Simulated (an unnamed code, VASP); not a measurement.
# AlInP2 in two plane-wave programs

One calculation is typed for both programs; each brings its own data sets. How far apart do they land? Of the first pair: The structure shown is the start of the unnamed-code relaxation below; VASP solves that cell, so the two are compared at the walk's first step.

Program: the unnamed code. Level of theory: plane waves, with VASP 6.6.1 beside it; LDA. Results are calculated unless marked as measured.

## Step 1: Starting point

The cell holds 16 atoms: 4 Al, 8 P and 4 In. Its edges and angles: a = 4.144 Å, b = 4.144 Å, c = 21.722 Å, α = 90.0°, β = 90.0°, γ = 90.0°. It derives from AlP and InP. As first built, before any earlier steps moved the atoms or strained the cell (in the runner's words): kind superlattice; a AlP; b InP; planes_each 8; in_plane_lattice_ang 5.861; series ['offset AlP InP', 5.861, 'in-plane lattice (Å)']. The structure's axis is c.

As a file:

```cif
data_structure
_symmetry_space_group_name_H-M 'P 1'
_symmetry_Int_Tables_number 1
_cell_length_a 4.1444
_cell_length_b 4.1444
_cell_length_c 21.7220
_cell_angle_alpha 90.000
_cell_angle_beta 90.000
_cell_angle_gamma 90.000
_cell_volume 373.09
loop_
_atom_site_label
_atom_site_type_symbol
_atom_site_fract_x
_atom_site_fract_y
_atom_site_fract_z
_atom_site_occupancy
Al1 Al 0.00000 0.00000 0.00000 1
Al2 Al 0.50000 0.50000 0.11509 1
Al3 Al 0.00000 0.00000 0.23018 1
Al4 Al 0.50000 0.50000 0.34527 1
P5 P 0.50000 0.00000 0.05755 1
P6 P 0.00000 0.50000 0.17264 1
P7 P 0.50000 0.00000 0.28773 1
P8 P 0.00000 0.50000 0.40282 1
P9 P 0.50000 0.00000 0.52782 1
P10 P 0.00000 0.50000 0.66273 1
P11 P 0.50000 0.00000 0.79764 1
P12 P 0.00000 0.50000 0.93255 1
In13 In 0.00000 0.00000 0.46036 1
In14 In 0.50000 0.50000 0.59527 1
In15 In 0.00000 0.00000 0.73018 1
In16 In 0.50000 0.50000 0.86509 1
```

## Step 2: unnamed code: relaxation, LDA

The unnamed code runs on its PAW soft_1 files.

The two programs are compared at the cell with which this relaxation starts, whose forces are those of its first step.

The input, input.yaml:

```yaml
crystal:
  lattice:
    - [4.1443528445, 0.0, 0.0]
    - [0.0, 4.1443528445, 0.0]
    - [0.0, 0.0, 21.722]
  atoms:
    - { symbol: Al, position: [0.0, 0.0, 0.0] }
    - { symbol: P, position: [0.5, 0.0, 0.0575453457] }
    - { symbol: Al, position: [0.5, 0.5, 0.1150906915] }
    - { symbol: P, position: [0.0, 0.5, 0.1726360372] }
    - { symbol: Al, position: [0.0, 0.0, 0.2301813829] }
    - { symbol: P, position: [0.5, 0.0, 0.2877267287] }
    - { symbol: Al, position: [0.5, 0.5, 0.3452720744] }
    - { symbol: P, position: [0.0, 0.5, 0.4028174201] }
    - { symbol: In, position: [0.0, 0.0, 0.4603627659] }
    - { symbol: P, position: [0.5, 0.0, 0.5278174201] }
    - { symbol: In, position: [0.5, 0.5, 0.5952720744] }
    - { symbol: P, position: [0.0, 0.5, 0.6627267287] }
    - { symbol: In, position: [0.0, 0.0, 0.7301813829] }
    - { symbol: P, position: [0.5, 0.0, 0.7976360372] }
    - { symbol: In, position: [0.5, 0.5, 0.8650906915] }
    - { symbol: P, position: [0.0, 0.5, 0.9325453457] }
kpoints:
  mp_grid: { grid: [6, 6, 2] }
scf:
  occupations: { method: fermi_dirac, width: 0.02 }
  n_extra_bands: 16
hamiltonian:
  xc: lda
  pseudopotentials: { kind: paw, paw: { folder: soft_1 }, xc_functional: pbe }
output:
  forces: true
relax:
  f_tol: 0.03
  max_steps: 40
  cell: { fix: [a, b, angles] }
```

Run with:

```sh
$ dft run input.yaml --threads 4 --pin off --max-ram 11264MiB --backend cpu --events-out ev --progress --plain --runs-dir out
```

Numbers of over 12 decimals in the logs are rounded to 6 here.

The program printed:

```text
scf.n_extra_bands = 16 over 52 filled bands (N_el = 104.0): the run solves 68 bands
Engine: dft, x86_64-unknown-linux-gnu
Pseudopotentials: kind: paw
Pseudopotential: Al, paw, valence charge 3, recommended cutoff 420 eV (normal), soft_1/Al.paw
Pseudopotential: P, paw, valence charge 5, recommended cutoff 420 eV (normal), soft_1/P.paw
Pseudopotential: In, paw, valence charge 13, recommended cutoff 420 eV (normal), soft_1/In.paw
Functional definition: SPW92
  exchange = slater_x
  correlation = pw_c
Crystal: 16 atoms, lattice volume = 373.090 Å³
Basis set: ecut = 420 eV, 7249 PW (Γ)
Bands: 68, of which v1, the nominal top of the filled ones, is band 52 counted from 1 (51 counted from 0)
Symmetry: 4 space group operations
Space group: Pmm2 (ITA 25), of the structure as read, at distance tolerance 7.2e-5 Å
k-points: 32 of 72
Non-local potential: Al, projectors of the file, l = 0: 2, l = 1: 2, l = 2: 1
Non-local potential: P, projectors of the file, l = 0: 2, l = 1: 2, l = 2: 1
Non-local potential: In, projectors of the file, l = 0: 2, l = 1: 2, l = 2: 2, l = 3: 1
PAW form: soft (Blöchl's): semilocal exchange-correlation on the pseudo side does not see the compensation charge
PAW frozen core: Al, regenerated for the run's functional, and the local potential with it (the file was generated under x = pbe(κ = 0.804, μ = 0.219515), c = pbe(β = 0.066725))
PAW frozen core: P, regenerated for the run's functional, and the local potential with it (the file was generated under x = pbe(κ = 0.804, μ = 0.219515), c = pbe(β = 0.066725))
PAW frozen core: In, regenerated for the run's functional, and the local potential with it (the file was generated under x = pbe(κ = 0.804, μ = 0.219515), c = pbe(β = 0.066725))
PAW one-centre angular grid: Al, 110 points (default); XC on 64 Gauss nodes
PAW one-centre angular grid: P, 110 points (default); XC on 64 Gauss nodes
PAW one-centre angular grid: In, 590 points (default); XC on 64 Gauss nodes
Initial density: superposition of atomic densities (chi_scale 0.1, normalization cell, long waves kept (reshape's long-wave potential 0.49 eV rms))
Initial wavefunctions: pseudopotential atomic-orbital guess
Functional: x = slater, c = lda
SCF iter   1: F=—  HF=-29696.039404 eV  |F-HF|=—  |Δ(HF+E_count)|=         —  Δρ=3.68e-2  dr2=8.17e0  ethr=3.10e-3  ⟨swp⟩=9.8  Hψ=11570  notcnv=0  defer=22
preconditioner: auto → Resta (q_TF=auto, 2.205 Å⁻¹)  ε∞=3.8  [insulator: Δε(μ)=1.262 eV  Ē_g=11.729 eV  σ=0.020 eV  W_gap=1.00  n_scr=70 (ndim 8)  ℏωp=19.6 eV  f_vac=0.000  D(μ)=0.00/eV (n_scr^D=0)  ε∞_Penn≈3.8]
SCF iter   2: F=—  HF=-29694.167147 eV  |F-HF|=—  |Δ(HF+E_count)|=    1.87e0  Δρ=2.02e-2  dr2=2.11e0  ethr=3.10e-3  ⟨swp⟩=2.4  Hψ=3461  notcnv=0  defer=274
SCF iter   3: F=—  HF=-29693.584909 eV  |F-HF|=—  |Δ(HF+E_count)|=   5.82e-1  Δρ=2.60e-3  dr2=3.28e-2  ethr=2.03e-3  ⟨swp⟩=3.1  Hψ=3138  notcnv=0  defer=274
SCF iter   4: F=—  HF=-29693.584881 eV  |F-HF|=—  |Δ(HF+E_count)|=   2.78e-5  Δρ=8.01e-4  dr2=2.96e-3  ethr=3.15e-5  ⟨swp⟩=3.2  Hψ=4617  notcnv=0  defer=269
SCF iter   5: F=—  HF=-29693.584845 eV  |F-HF|=—  |Δ(HF+E_count)|=   3.56e-5  Δρ=2.48e-4  dr2=2.45e-4  ethr=2.85e-6  ⟨swp⟩=2.0  Hψ=3584  notcnv=0  defer=269
SCF iter   6: F=—  HF=-29693.584930 eV  |F-HF|=—  |Δ(HF+E_count)|=   8.48e-5  Δρ=3.43e-5  dr2=5.82e-6  ethr=2.35e-7  ⟨swp⟩=3.0  Hψ=3678  notcnv=0  defer=269
SCF iter   7: F=—  HF=-29693.585044 eV  |F-HF|=—  |Δ(HF+E_count)|=   1.14e-4  Δρ=6.91e-6  dr2=5.51e-7  ethr=5.59e-9  ⟨swp⟩=2.1  Hψ=3566  notcnv=0  defer=269
SCF iter   8: F=-29693.585044 eV  HF=-29693.585044 eV  |F-HF|=2.09e-8  |Δ(HF+E_count)|=   3.86e-8  Δρ=2.27e-6  dr2=3.27e-8  ethr=9.62e-11  ⟨swp⟩=5.8  Hψ=7936  notcnv=0
SCF 1 converged in 8 iterations: F = -29693.585044 eV  dr2 = 3.27e-8
  greatest PAW one-centre occupation: 0.982 electrons in one spin orbital (limit 2), on the In atom at site 14 (counted from 0), in its partial waves of l = 2
relax step   1: F+E_penalty+E_count = -29693.58504429 eV  Δ(F+E_penalty+E_count) = +0.000e0 eV  max|allowed force component| = 1.414e0 eV/Å  Δτ_max = 0.0000 Å  P = -3.236 GPa  Ω = 373.090 Å³  fix = [a, b, alpha, beta, gamma]  reactions: a -4.652, b -3.951 GPa  (8 SCF iters, dr2 threshold 1.00e-7 eV, accepted)
[...]
relax step   2: F+E_penalty+E_count = -29693.89518765 eV  Δ(F+E_penalty+E_count) = -3.101e-1 eV  max|allowed force component| = 3.965e-1 eV/Å  Δτ_max = 0.1627 Å  P = -2.543 GPa  Ω = 367.294 Å³  energy of the carried Pulay correction = +5.551e-4 eV  fix = [a, b, alpha, beta, gamma]  reactions: a -3.955, b -3.780 GPa  (6 SCF iters, dr2 threshold 1.60e-6 eV, accepted)
[...]
relax step   3: F+E_penalty+E_count = -29693.91263659 eV  Δ(F+E_penalty+E_count) = -1.745e-2 eV  max|allowed force component| = 2.912e-2 eV/Å  Δτ_max = 0.0576 Å  P = -2.610 GPa  Ω = 367.604 Å³  energy of the carried Pulay correction = +5.252e-4 eV  fix = [a, b, alpha, beta, gamma]  reactions: a -3.940, b -3.920 GPa  (6 SCF iters, dr2 threshold 1.60e-6 eV, accepted)
[...]
relax step   4: F+E_penalty+E_count = -29693.91217005 eV  Δ(F+E_penalty+E_count) = +4.665e-4 eV  max|allowed force component| = 2.914e-2 eV/Å  Δτ_max = 0.0000 Å  P = -2.611 GPa  Ω = 367.604 Å³  fix = [a, b, alpha, beta, gamma]  reactions: a -3.941, b -3.921 GPa  stress off target by 2.78e-2 GPa on what of the cell is left free  SCF on the basis re-selected at this cell (its energy is not comparable with the rows above)  (8 SCF iters)
basis re-selected at this cell: Δ(F+E_penalty+E_count) = +4.665e-4 eV, ΔP = -0.002 GPa vs the last step (what re-selecting the basis moved, of the pressure what is left beyond the Pulay correction that the steps carried, after the strain that the cell walked since its last selection, with what the two solves' SCF thresholds leave and, on support functions, any second-order correction that the steps lacked; it is no measure of the basis error at this ecutwfc). The dense FFT grid was sized anew with the basis: this SCF ran on 30×30×144 points, the steps before it on 30×30×150, so part of this shift can come from that change (see relax.cell in the input reference). [rest of the remark cut]
SCF converged after 8 iterations
Free energy (F): -29693.912170 eV
Harris-Foulkes:  -29693.912170 eV  (|F-HF|=7.28e-12)
Internal energy: -29693.912170 eV  (E = F + TS)
E sigma→0 (E₀):  -29693.912170 eV
Fermi energy:    6.398649 eV
--- Per-component energies (eV) ---
  E_band       = -239.196555
  E_kinetic    = 1518.038591
  E_local      = -10663.037363  (includes V_loc(G=0)·N_el)
  E_nonlocal   = 1631.845443
  E_hartree    = 4720.366586
  E_xc         = -1292.579101
  E_vxc        = -967.220694  (∫ρ·V_xc dr)
  E_paw        = -22294.513861  (= ΣΔE_a)
  E_vpaw       = -1199.556025  (= ΣTr[D̂ρ^β])
  E_aug_tail   = 0.000318  (compensation charges beyond the density's cutoff)
  E_ewald      = -3316.332601
  E_core_change = 2.299818  (= ΣΔE_core)
  E_smearing   = -0.000000  (= −TS)
  E_closure    = -0.000000  (closes the sum)
  Σ components = -29693.912170   (vs F -29693.912170, Δ=0.00e0)
--- Forces (eV/Å), atoms counted from 1 ---
  atom   1  Al     0.00000000     0.00000000    -0.01660165
  atom   2  P      0.00000000     0.00000000     0.00013403
  atom   3  Al     0.00000000     0.00000000     0.01356002
  atom   4  P      0.00000000     0.00000000    -0.00540542
  atom   5  Al     0.00000000     0.00000000     0.00970600
  atom   6  P      0.00000000     0.00000000    -0.00584801
  atom   7  Al     0.00000000     0.00000000     0.00792014
  atom   8  P      0.00000000     0.00000000     0.00181531
  atom   9  In     0.00000000     0.00000000     0.00863978
  atom  10  P      0.00000000     0.00000000    -0.02913706
  atom  11  In     0.00000000     0.00000000     0.01173190
  atom  12  P      0.00000000     0.00000000    -0.00299956
  atom  13  In     0.00000000     0.00000000     0.00014329
  atom  14  P      0.00000000     0.00000000     0.00778606
  atom  15  In     0.00000000     0.00000000    -0.00933239
  atom  16  P      0.00000000     0.00000000     0.00789143
  max |Σ_I F_I| component: 3.87e-6 eV/Å
--- Stress (GPa, compression-positive) ---
       -3.941052       0.000000       0.000000
        0.000000      -3.920705       0.000000
        0.000000       0.000000       0.027793
  P = ⅓ Tr σ = -2.6113 GPa (-26.113 kbar)
--- Relaxed structure (3 steps of the walk, 3 accepted, 1 SCFs on fresh bases) ---
  F+E_penalty+E_count = -29693.91217005 eV   max|allowed force component| = 2.914e-2 eV/Å   (the final SCF, on the basis selected at the relaxed cell)
  cell:  # Å, volume = 367.6038 Å³
    - [4.1443528445, 0.0, 0.0]
    - [0.0, 4.1443528445, 0.0]
    - [0.0, 0.0, 21.402598]
  atoms:
    - { symbol: Al, position: [0.0, 0.0, -0.00484188] }
    - { symbol: P, position: [0.5, 0.0, 0.052519] }
    - { symbol: Al, position: [0.5, 0.5, 0.109982] }
    - { symbol: P, position: [0.0, 0.5, 0.167585] }
    - { symbol: Al, position: [0.0, 0.0, 0.225128] }
    - { symbol: P, position: [0.5, 0.0, 0.282741] }
    - { symbol: Al, position: [0.5, 0.5, 0.340185] }
    - { symbol: P, position: [0.0, 0.5, 0.396827] }
    - { symbol: In, position: [0.0, 0.0, 0.465074] }
    - { symbol: P, position: [0.5, 0.0, 0.532775] }
    - { symbol: In, position: [0.5, 0.5, 0.600201] }
    - { symbol: P, position: [0.0, 0.5, 0.667755] }
    - { symbol: In, position: [0.0, 0.0, 0.735270] }
    - { symbol: P, position: [0.5, 0.0, 0.802783] }
    - { symbol: In, position: [0.5, 0.5, 0.870380] }
    - { symbol: P, position: [0.0, 0.5, 0.938540] }
```

The job ended after 53 s (4 threads of Intel Xeon Platinum 8259CL at 2.50GHz (Skylake/Cascade Lake), shared host; peak memory 1.1 GiB).

In the SCF lines HF is the Harris–Foulkes energy and dr2 the Hartree energy of the density residual, in eV; the loop may stop once dr2 is under the threshold and the program's other checks hold. Hψ counts applications of the Hamiltonian.

(Part 1 of 2 ends here.)

[Lines on the potential files, build, host, timing and source positions are cut from VASP's logs without a mark.]

[Logs are printed without paths, hosts, clocks, repeated set-up lines and the standing remarks that a program may print on its own settings, such as how far it seeks lower states.]

[Hosts, paths, dates, database ids (printed as entryN), source tags and the programs' standing remarks are cut or masked in the printed files.]

[VASP runs that did not converge can be left out without a line of their own.]
